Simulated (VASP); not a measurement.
Method: PBEsol GGA + U (Dudarev), VASP's PBE PAW potentials (set 64) (plane waves; VASP).

VASP input:

File KPOINTS:
```
K-points
0
gamma
5 5 6
0 0 0
```

**INCAR**
```
# general
SYSTEM   = PmF3
PREC     = Accurate
ENCUT    = 400   # plane-wave cut-off (eV)
LREAL    = .False.
LASPH    = .True.

# electronic loop
EDIFF    = 1E-6
NELM     = 100   # most electronic steps
ALGO     = Normal   # blocked Davidson
LMAXMIX  = 6   # l cut-off of mixed one-centre charges

# smearing
ISMEAR   = -1
SIGMA    = 0.01   # width (eV)

# functional
GGA      = PS   # PBEsol

# spin
ISPIN    = 2   # spin-polarised

# DFT+U
LDAU     = .True.
LDAUTYPE = 2
LDAUL    = 3 -1
LDAUU    = 4.0 0
LDAUJ    = 0 0

# ions
ISIF     = 2   # forces and stress, cell fixed

# output
LWAVE    = .False.
LCHARG   = .False.
LORBIT   = 11   # lm-projected
```

POSCAR:
```
PmF3
1
   -1.8579200000     1.8579200000     3.2515550000
    1.8579200000    -1.8579200000     3.2515550000
    1.8579200000     1.8579200000    -3.2515550000
Pm F
1 3
Direct
 -0.0019330000  -0.0059830000   0.0000530000
  0.7553330000   0.2528920000   0.5015930000
  0.2455720000   0.7445030000   0.4931160000
  0.5010290000   0.5085880000   0.0052370000
```

POTCAR, in this order: Pm F (PBE.64 set). Program: vasp_std. The INCAR's line for the spin-polarised start is left out here.

The run wrote:

**OSZICAR**
```
       N       E                     dE             d eps       ncg     rms          rms(c)
DAV:   1     0.337263390493E+03    0.33726E+03   -0.15746E+04  8064   0.212E+03
DAV:   2     0.170579848871E+02   -0.32021E+03   -0.28418E+03  8952   0.406E+02
DAV:   3    -0.235095653824E+02   -0.40568E+02   -0.39501E+02  9192   0.157E+02
DAV:   4    -0.252966621465E+02   -0.17871E+01   -0.17772E+01 12560   0.309E+01
DAV:   5    -0.253495344416E+02   -0.52872E-01   -0.52626E-01  8776   0.414E+00    0.275E+01
DAV:   6    -0.274374567163E+02   -0.20879E+01   -0.32293E+01 10336   0.480E+01    0.246E+01
DAV:   7    -0.281712517439E+02   -0.73380E+00   -0.15197E+00 10264   0.221E+01    0.185E+01
DAV:   8    -0.284967995981E+02   -0.32555E+00   -0.16920E-01 12024   0.813E+00    0.927E+00
DAV:   9    -0.285763215275E+02   -0.79522E-01   -0.96030E-02 11800   0.580E+00    0.216E+00
DAV:  10    -0.285928332948E+02   -0.16512E-01   -0.22338E-02 11064   0.342E+00    0.413E-01
DAV:  11    -0.285932457612E+02   -0.41247E-03   -0.45946E-03 11568   0.111E+00    0.127E-01
DAV:  12    -0.285932632309E+02   -0.17470E-04   -0.74406E-04 11352   0.411E-01    0.575E-02
DAV:  13    -0.285933166839E+02   -0.53453E-04   -0.81256E-05 11080   0.114E-01    0.606E-02
DAV:  14    -0.285933347463E+02   -0.18062E-04   -0.27605E-05 11280   0.867E-02    0.210E-02
DAV:  15    -0.285933520281E+02   -0.17282E-04   -0.25308E-05  7432   0.698E-02    0.136E-02
DAV:  16    -0.285933755873E+02   -0.23559E-04   -0.50517E-05  7336   0.917E-02    0.113E-02
DAV:  17    -0.285933895136E+02   -0.13926E-04   -0.16670E-05  5376   0.512E-02    0.984E-03
DAV:  18    -0.285933974598E+02   -0.79462E-05   -0.70104E-06  5088   0.288E-02    0.954E-03
DAV:  19    -0.285933909191E+02    0.65408E-05   -0.30928E-06  4728   0.242E-02    0.936E-03
DAV:  20    -0.285933913609E+02   -0.44183E-06   -0.18300E-07  4344   0.372E-03
   1 F= -.28593391E+02 E0= -.28593391E+02  d E =-.237641E-12  mag=     4.0000
```

File OUTCAR:
```
------------------------ aborting loop because EDIFF is reached ----------------------------------------
  FORCE on cell =-STRESS in cart. coord.  units (eV):
  Direction    XX          YY          ZZ          XY          YZ          ZX
  --------------------------------------------------------------------------------------
  Total       -4.0560367     -3.7814836     -3.7519478     -0.0056662      0.0540852     -0.0292543
  in kB     -144.7462560   -134.9483827   -133.8943518     -0.2022075      1.9301188     -1.0439875
  external PRESSURE =    -137.8629969 kB  Pullay stress =       0.0000000 kB
  volume of cell :       44.90
      direct lattice vectors                 reciprocal lattice vectors
    -1.857920000  1.857920000  3.251555000     0.000000000  0.269118154  0.153772580
     1.857920000 -1.857920000  3.251555000     0.269118154  0.000000000  0.153772580
     1.857920000  1.857920000 -3.251555000     0.269118154  0.269118154  0.000000000
 POSITION                                       TOTAL-FORCE (eV/Angst)
 -----------------------------------------------------------------------------------
     -0.00743      0.00762      6.47720        -0.045620     -0.018947      0.123890
     -0.00158      1.86541      1.64734         0.004144     -0.077264     -0.133824
      1.84314     -0.01080      1.61589         0.127759      0.101150      0.052932
      0.02377     -0.00431      3.26580        -0.086284     -0.004939     -0.042998
 -----------------------------------------------------------------------------------
    total drift:                               -0.000031      0.000206     -0.000643
  FREE ENERGIE OF THE ION-ELECTRON SYSTEM (eV)
  ---------------------------------------------------
  free  energy   TOTEN  =       -28.5933913609 eV

  energy  without entropy=      -28.5933913609  energy(sigma->0) =      -28.59339136

 total charge

# of ion       s       p       d       f       tot
--------------------------------------------------
    1        1.979   5.627   0.351   4.052  12.008
    2        1.772   4.390   0.000   0.000   6.162
    3        1.772   4.390   0.000   0.000   6.162
    4        1.771   4.374   0.000   0.000   6.145
--------------------------------------------------
tot          7.295  18.781   0.351   4.052  30.478

 magnetization (x)

# of ion       s       p       d       f       tot
--------------------------------------------------
    1       -0.015  -0.002   0.018   3.946   3.947
    2       -0.001  -0.019   0.000   0.000  -0.019
    3       -0.001  -0.019   0.000   0.000  -0.019
    4       -0.000  -0.018   0.000   0.000  -0.019
--------------------------------------------------
tot         -0.017  -0.057   0.018   3.946   3.890
```
(Selected blocks of OUTCAR.)

At this cut-off the stress carries a Pulay error, which pulls relaxed volumes low. The run has a spin-polarised start. Other spin orders were not tried in this run.

The structure is a hypothetical body-centred tetragonal cell from a computed database, not the tysonite (LaF3-type) structure of real PmF3. The cell was not relaxed at this level, atoms are displaced from their ideal sites. The run is one of a series of settings (LDAU = .TRUE., LDAUJ = 0 0, LDAUL = 3 -1, LDAUTYPE = 2, LDAUU = 4.0 0 against the base run), some of them coarse on purpose.
